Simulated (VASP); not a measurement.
All values below come from RPBE GGA, VASP's PBE PAW potentials (set 64) (plane waves; VASP 6.6.1).

Input for VASP

**POSCAR**
```
NbC
1.0
  0.0000000000   2.2350000000   2.2350000000
  2.2350000000   0.0000000000   2.2350000000
  2.2350000000   2.2350000000   0.0000000000
Nb C
1 1
direct
  0.0000000000   0.0000000000   0.0000000000
  0.5000000000   0.5000000000   0.5000000000
```

**KPOINTS**
```
Regular mesh
0
Gamma
 13 13 13
0 0 0
```

### INCAR
```
! general
SYSTEM  = NbC
PREC    = Accurate
ENCUT   = 520
LREAL   = F
LASPH   = T

! electronic loop
EDIFF   = 1E-6
NELM    = 100
ALGO    = Normal
LMAXMIX = 4

! smearing
ISMEAR  = 1
SIGMA   = 0.1

! functional
GGA     = RP

! ions
IBRION  = 2
NSW     = 60
ISIF    = 3
EDIFFG  = -0.01

! output
LWAVE   = F
LCHARG  = F
```

POTCAR, in this order: Nb_sv C (PBE.64 set). Program: vasp_std.

The run wrote:

### OSZICAR
```
       N       E                     dE             d eps       ncg     rms          rms(c)
DAV:   1     0.154271015112E+03    0.15427E+03   -0.92820E+03  2024   0.142E+03
DAV:   2    -0.131715451036E+02   -0.16744E+03   -0.16068E+03  2272   0.502E+02
DAV:   3    -0.226285163214E+02   -0.94570E+01   -0.88989E+01  2984   0.943E+01
DAV:   4    -0.231741475168E+02   -0.54563E+00   -0.53997E+00  3020   0.227E+01
DAV:   5    -0.231953053917E+02   -0.21158E-01   -0.21160E-01  3204   0.370E+00    0.130E+01
DAV:   6    -0.196411630019E+02    0.35541E+01   -0.18434E+01  3124   0.381E+01    0.387E+00
DAV:   7    -0.195363704175E+02    0.10479E+00   -0.70057E-01  2812   0.899E+00    0.230E+00
DAV:   8    -0.195372971678E+02   -0.92675E-03   -0.10412E-01  3136   0.394E+00    0.642E-01
DAV:   9    -0.195355369717E+02    0.17602E-02   -0.13745E-02  2780   0.118E+00    0.309E-01
DAV:  10    -0.195360323109E+02   -0.49534E-03   -0.12795E-03  3192   0.474E-01    0.688E-02
DAV:  11    -0.195359985449E+02    0.33766E-04   -0.24006E-04  2696   0.116E-01    0.195E-02
DAV:  12    -0.195359989285E+02   -0.38360E-06   -0.16494E-05  2960   0.600E-02    0.543E-03
DAV:  13    -0.195359986866E+02    0.24188E-06   -0.41980E-07  1680   0.757E-03
   1 F= -.19535999E+02 E0= -.19536145E+02  d E =-.195360E+02
       N       E                     dE             d eps       ncg     rms          rms(c)
DAV:   1    -0.199758723536E+02   -0.43987E+00   -0.16298E+01  2164   0.641E+01    0.507E+00
DAV:   2    -0.195905633107E+02    0.38531E+00   -0.17390E+00  2856   0.190E+01    0.214E+00
DAV:   3    -0.195035952471E+02    0.86968E-01   -0.21269E-01  3148   0.421E+00    0.606E-01
DAV:   4    -0.195021971892E+02    0.13981E-02   -0.90280E-02  3428   0.286E+00    0.550E-01
DAV:   5    -0.195052244256E+02   -0.30272E-02   -0.28511E-03  2500   0.556E-01    0.385E-01
DAV:   6    -0.195107209090E+02   -0.54965E-02   -0.13758E-02  3468   0.844E-01    0.617E-02
DAV:   7    -0.195107125305E+02    0.83785E-05   -0.77745E-04  2708   0.230E-01    0.621E-02
DAV:   8    -0.195107178034E+02   -0.52729E-05   -0.72350E-05  2664   0.120E-01    0.883E-03
DAV:   9    -0.195107211270E+02   -0.33236E-05   -0.45747E-06  2528   0.178E-02    0.560E-03
DAV:  10    -0.195107228537E+02   -0.17266E-05   -0.64694E-07  1388   0.865E-03    0.226E-03
DAV:  11    -0.195107232223E+02   -0.36861E-06   -0.26202E-07  1176   0.796E-03
   2 F= -.19510723E+02 E0= -.19510822E+02  d E =0.252755E-01
       N       E                     dE             d eps       ncg     rms          rms(c)
DAV:   1    -0.197604177335E+02   -0.24969E+00   -0.73130E+00  2116   0.426E+01    0.373E+00
DAV:   2    -0.195723451430E+02    0.18807E+00   -0.60442E-01  2464   0.118E+01    0.133E+00
DAV:   3    -0.195382491778E+02    0.34096E-01   -0.13417E-01  3364   0.364E+00    0.425E-01
DAV:   4    -0.195412024695E+02   -0.29533E-02   -0.13653E-02  3584   0.102E+00    0.341E-01
DAV:   5    -0.195449883150E+02   -0.37858E-02   -0.78700E-03  3544   0.700E-01    0.108E-01
DAV:   6    -0.195450138105E+02   -0.25495E-04   -0.22362E-04  2320   0.133E-01    0.120E-01
DAV:   7    -0.195450756027E+02   -0.61792E-04   -0.42563E-04  2440   0.157E-01    0.539E-02
DAV:   8    -0.195450776287E+02   -0.20260E-05   -0.41547E-05  3120   0.965E-02    0.325E-02
DAV:   9    -0.195450751283E+02    0.25005E-05   -0.57497E-06  2352   0.291E-02    0.178E-02
DAV:  10    -0.195450715336E+02    0.35947E-05   -0.63270E-06  2448   0.184E-02    0.487E-03
DAV:  11    -0.195450710719E+02    0.46169E-06   -0.28747E-07  1156   0.720E-03
   3 F= -.19545071E+02 E0= -.19545200E+02  d E =-.907239E-02
```

OUTCAR:
```
------------------------ aborting loop because EDIFF is reached ----------------------------------------
  FORCE on cell =-STRESS in cart. coord.  units (eV):
  Direction    XX          YY          ZZ          XY          YZ          ZX
  --------------------------------------------------------------------------------------
  Total       -0.0092886     -0.0092886     -0.0092886      0.0000000     -0.0000000     -0.0000000
  in kB       -0.6525676     -0.6525676     -0.6525676      0.0000000     -0.0000000     -0.0000000
  external PRESSURE =      -0.6525676 kB  Pullay stress =       0.0000000 kB
  volume of cell :       22.81
      direct lattice vectors                 reciprocal lattice vectors
    -0.000000000  2.250789884  2.250789884    -0.222144236  0.222144236  0.222144236
     2.250789884  0.000000000  2.250789884     0.222144236 -0.222144236  0.222144236
     2.250789884  2.250789884  0.000000000     0.222144236  0.222144236 -0.222144236
  FREE ENERGIE OF THE ION-ELECTRON SYSTEM (eV)
  ---------------------------------------------------
  free  energy   TOTEN  =       -19.5450710719 eV

  energy  without entropy=      -19.5454586333  energy(sigma->0) =      -19.54520026

 reached required accuracy - stopping structural energy minimisation
```
(Selected blocks of OUTCAR.)

CONTCAR:
```
NbC
   1.00000000000000
    -0.0000000000000000    2.2507898835242850    2.2507898835242850
     2.2507898835242850    0.0000000000000000    2.2507898835242850
     2.2507898835242850    2.2507898835242850    0.0000000000000000
  Nb              C
     1     1
Direct
     0.0000000000000000    0.0000000000000000    0.0000000000000000
     0.5000000000000000    0.5000000000000000    0.5000000000000000
```

Energy and stress use the plane-wave basis of the starting cell.

The compound is NbC in the rock salt structure. This run relaxes it. Symmetry was kept, so distortions that lower it aren't found. The electron count is odd and the run is not spin-polarised, which forces a metal.
